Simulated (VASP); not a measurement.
# EuSn3 (P1) in VASP: single point with PBE

Aim: the single point of EuSn3 with PBE.

Program: VASP 6.6.1. These are calculated values, not measurements. Logs are shortened: lines on timing, memory, paths and dates and some standing lists are left out, and cuts for length are marked.

### Step 1. The cell of the first run

The typed cell holds 4 atoms: a = 4.756 Å, b = 4.975 Å, c = 4.865 Å, α = 88.89°, β = 91.49°, γ = 88.29°.

### Step 2. Single point, PBE, collinear spin, ferromagnetic start

Input file INCAR:

```
PREC = Accurate
ENCUT = 520
EDIFF = 1E-7
ISMEAR = -1
SIGMA = 0.05
LREAL = F
LASPH = T
NELM = 150
ALGO = Normal
ISIF = 2
LWAVE = F
LCHARG = F
ISPIN = 2
MAGMOM = 7.44 -0.01 0.01 0
LORBIT = 11
LMAXMIX = 6
GGA = PE
NBANDS = 42
```

Input file KPOINTS:

```
Automatic mesh
0
Gamma
  4 4 4
```

Input file POSCAR:

```
EuSn3
1.0
    4.7549530000      0.0729790000     -0.0629800000
    0.0729790000      4.9739480000      0.0480790000
   -0.0629800000      0.0480790000      4.8643980000
Eu Sn
1 3
Direct
    0.0078459221     -0.0049699091      0.0086968852
    0.9794577692      0.5044810295      0.5062671659
    0.5035801871      0.0593222475      0.5044374364
    0.5053981216      0.5035216321     -0.0148824875
```

Potentials or basis: VASP PAW PBE potentials, release 64 (Eu, Sn_d).

Launch:

```
cat potpaw_PBE.64/Eu/POTCAR potpaw_PBE.64/Sn_d/POTCAR > POTCAR
mpirun -np 1 vasp_std > vasp.out
```

OUTCAR:

```text
PREC = Accurate
   ENCUT = 520
   EDIFF = 1E-7
   ISMEAR = -1
   LREAL = F
   LASPH = T
   NELM = 150
   ISIF = 2
   ISPIN = 2
   LORBIT = 11
   GGA = PE

 ion  position               nearest neighbor table
   1  0.008  0.995  0.009-   3 3.36   4 3.36   3 3.39   2 3.41   4 3.43   3 3.46   3 3.46   4 3.47
                             2 3.48   2 3.49   4 3.52   2 3.54
   2  0.979  0.504  0.506-   3 3.21   4 3.28   3 3.28   4 3.35   4 3.37   1 3.41   1 3.48   1 3.49
                             3 3.52   1 3.54   4 3.61
   3  0.504  0.059  0.504-   2 3.21   4 3.25   2 3.28   4 3.32   1 3.36   1 3.39   1 3.46   1 3.46
                             2 3.52   4 3.59
   4  0.505  0.504  0.985-   3 3.25   2 3.28   3 3.32   2 3.35   1 3.36   2 3.37   1 3.43   1 3.47
                             1 3.52   3 3.59   2 3.61

  LATTYP: Found a triclinic cell.
 ALAT       =     6.7143786371
 B/A-ratio  =     0.7083202016
 C/A-ratio  =     1.0462903170
 COS(alpha) =     0.0031324568
 COS(beta)  =     0.5139249409
 COS(gamma) =     0.6894583408

  Lattice vectors:

 A1 = (   4.6919730000,   0.1210580000,   4.8014180000)
 A2 = (   4.7549530000,   0.0729790000,  -0.0629800000)
 A3 = (   0.0099990000,   5.0220270000,   4.9124770000)

Analysis of symmetry for initial positions (statically):
=====================================================================
 Subroutine PRICEL returns:
 Original cell was already a primitive cell.

 Routine SETGRP: Setting up the symmetry group for a
 triclinic supercell.

 Subroutine GETGRP returns: Found  1 space group operations
 (whereof  1 operations were pure point group operations)
 out of a pool of  2 trial point group operations.

The static configuration has the point symmetry C_1 .

Analysis of symmetry for dynamics (positions and initial velocities):
=====================================================================
 Subroutine PRICEL returns:
 Original cell was already a primitive cell.

 Routine SETGRP: Setting up the symmetry group for a
 triclinic supercell.

 Subroutine GETGRP returns: Found  1 space group operations
 (whereof  1 operations were pure point group operations)
 out of a pool of  2 trial point group operations.

The dynamic configuration has the point symmetry C_1 .

Analysis of structural, dynamic, and magnetic symmetry:
=====================================================================
 Subroutine PRICEL returns:
 Original cell was already a primitive cell.

 Routine SETGRP: Setting up the symmetry group for a
 triclinic supercell.

 Subroutine GETGRP returns: Found  1 space group operations
 (whereof  1 operations were pure point group operations)
[... 138 lines left out ...]
  energy-cutoff  :      520.00
  volume of cell :      114.99
 maximum number of plane-waves:      3110
   NGX = 17   NGY = 19   NGZ = 19

 number of electron      59.0000002 magnetization       6.9080839

 Free energy of the ion-electron system (eV)
  ---------------------------------------------------
  ext. energy  EPLUGINS =         0.00000000
  ---------------------------------------------------
  free energy    TOTEN  =       -24.83217518 eV

  energy without entropy =      -24.80768159  energy(sigma->0) =      -24.81992839

 E-fermi :   6.5535     XC(G=0): -10.1821

 val. band max:        6.5471219374   @ k =   0.5000   0.2500  -0.0000
 cond. band min:       6.5547881599   @ k =   0.5000   0.0000  -0.0000
 fundamental gap:      0.0076662225
 Fermi energy:         6.5534613464

 spin component 1

 k-point     1 :       0.0000    0.0000    0.0000
  band No.  band energies     occupation
      1     -34.8989      1.00000
      2     -14.9572      1.00000
      3     -14.9552      1.00000
      4     -14.9491      1.00000
      5     -14.9423      1.00000
      6     -14.8480      1.00000
[... 1045 lines left out ...]
     40      10.2273      0.00000
     41      10.4694      0.00000

 [... further k-points ...]

 spin component 2

 k-point     1 :       0.0000    0.0000    0.0000
  band No.  band energies     occupation
      1     -31.8449      1.00000
      2     -14.9596      1.00000
      3     -14.9576      1.00000
      4     -14.9504      1.00000
      5     -14.9442      1.00000
      6     -14.8494      1.00000
[... 1045 lines left out ...]
     40      10.9759      0.00000
     41      11.3351      0.00000

 [... further k-points ...]

 [bands above 41 left out]

------------------------ aborting loop because EDIFF is reached ----------------------------------------

  FORCE on cell =-STRESS in cart. coord.  units (eV):
  Direction    XX          YY          ZZ          XY          YZ          ZX
  --------------------------------------------------------------------------------------
  -------------------------------------------------------------------------------------
  Total       -1.0058938     -1.5737089     -1.3005446     -0.3615960     -0.1350086      0.3877284
  in kB      -14.0152754    -21.9267322    -18.1206904     -5.0381735     -1.8810954      5.4022807
  external PRESSURE =     -18.0208994 kB  Pullay stress =       0.0000000 kB

 VOLUME and BASIS-vectors are now :
 -----------------------------------------------------------------------------
  energy-cutoff  :      520.00
  volume of cell :      114.99
      direct lattice vectors                 reciprocal lattice vectors
     4.754953000  0.072979000 -0.062980000     0.210391294 -0.003113541  0.002754738
     0.072979000  4.973948000  0.048079000    -0.003113541  0.201112825 -0.002028081
    -0.062980000  0.048079000  4.864398000     0.002754738 -0.002028081  0.205630995

 POSITION                                       TOTAL-FORCE (eV/Angst)
 -----------------------------------------------------------------------------------
      0.10938      4.95022      0.08965        -0.000412      0.003905     -0.000121
      4.66221      2.60508      2.42525         0.000102      0.003751     -0.001084
      2.36706      0.35607      2.42492        -0.000032     -0.009143     -0.000411
      2.37785      2.58874      4.78438         0.000343      0.001487      0.001616
 -----------------------------------------------------------------------------------
    total drift:                               -0.000568     -0.000227      0.000040

  FREE ENERGIE OF THE ION-ELECTRON SYSTEM (eV)
  ---------------------------------------------------
  free  energy   TOTEN  =       -24.8321751801 eV

  energy  without entropy=      -24.8076815911  energy(sigma->0) =      -24.81992839

 total charge

# of ion       s       p       d       f       tot
--------------------------------------------------
    1        2.035   5.724   0.390   6.594  14.742
    2        1.241   0.989   9.960   0.000  12.190
    3        1.240   1.001   9.960   0.000  12.201
    4        1.240   0.992   9.960   0.000  12.192
--------------------------------------------------
tot          5.756   8.707  30.269   6.594  51.326

 magnetization (x)

# of ion       s       p       d       f       tot
--------------------------------------------------
    1       -0.011  -0.113   0.083   6.568   6.528
    2       -0.005  -0.004   0.002   0.000  -0.007
    3       -0.004   0.006   0.002   0.000   0.003
    4       -0.005  -0.003   0.002   0.000  -0.006
--------------------------------------------------
tot         -0.025  -0.115   0.090   6.568   6.518
```

OSZICAR:

```text
N       E                     dE             d eps       ncg     rms          rms(c)
DAV:   1     0.531448351281E+03    0.53145E+03   -0.25981E+04  8288   0.482E+03
DAV:   2     0.871645656705E+02   -0.44428E+03   -0.41218E+03  7752   0.692E+02
DAV:   3    -0.123078682927E+02   -0.99472E+02   -0.96397E+02  7366   0.212E+02
[... 12 lines left out ...]
DAV:  16    -0.248321807047E+02    0.23089E-04   -0.14558E-04 10808   0.991E-02    0.747E-02
DAV:  17    -0.248321745974E+02    0.61074E-05   -0.18914E-05 10424   0.597E-02    0.152E-02
DAV:  18    -0.248321750349E+02   -0.43752E-06   -0.65578E-06  9810   0.177E-02    0.720E-03
DAV:  19    -0.248321751861E+02   -0.15115E-06   -0.11406E-06  7536   0.652E-03    0.627E-03
DAV:  20    -0.248321751801E+02    0.60008E-08   -0.28655E-07  6112   0.943E-03
   1 F= -.24832175E+02 E0= -.24819928E+02  d E =-.244936E-01  mag=     6.9081
```

stdout:

```text
POSCAR found type information on POSCAR EuSn
 POSCAR found :  2 types and       4 ions
 scaLAPACK will be used
 LDA part: xc-table for (Slater+PW92), standard interpolation
 POSCAR, INCAR and KPOINTS ok, starting setup
 FFT: planning ... GRIDC
 FFT: planning ... GRID_SOFT
 FFT: planning ... GRID
 WAVECAR not read
 entering main loop
```

Run time: 4.7 min. Hardware: 1 thread of Intel Xeon Platinum 8488C (Sapphire Rapids), shared host; peak memory 0.45 GiB.

Results:

| Item | Value |
| --- | --- |
| Free energy | -24.8322 eV |
| Pressure | -1.8 GPa |
| Largest force | 0.009 eV/Å |
| Net moment | 6.91 μB per cell |
| Site moments | Eu +6.53; Sn -0.01, +0.00 (each value once) μB |
| Valence electrons inside the program's atomic spheres | Eu 14.74; Sn 12.19, 12.20 (each value once) |

Forces on the atoms (eV/Å):
```
Eu   0.000  0.004  0.000
Sn   0.000  0.004 -0.001
Sn   0.000 -0.009  0.000
Sn   0.000  0.001  0.002
```

Caveat: spin-orbit coupling is left out, which moves the levels of the heavy elements; semilocal functionals describe open f shells poorly, which spoils levels, moments and volumes.
